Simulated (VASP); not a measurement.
Energy against volume of Mg$_{2}$Sn (antifluorite). Method: vdW-DF-cx, VASP's PBE PAW potentials (set 64) (plane waves; VASP). Numerical set-up: 520 eV cut-off, 8×8×8 Γ-centred mesh, first-order Methfessel-Paxton smearing of 0.10 eV, potentials Mg Sn_d.

```csv
V (Å³/atom),E (eV/atom)
24.184,-0.57711
24.956,-0.58778
25.728,-0.59111
26.500,-0.58815
```

Task: Fit these four points and predict the energy of the run at 27.272 Å³/atom.

Result: A cubic in V^(−2/3), the third-order Birch-Murnaghan form, passes through the four points with V0 = 25.73 Å³/atom and B0 = 43 GPa, and gives -0.5798 eV/atom there. The run gave -0.5798 eV/atom, -0.0 meV/atom from the fit; all five points give B0 = 43 GPa.

The compound is Mg2Sn in the antifluorite structure. It was relaxed first.
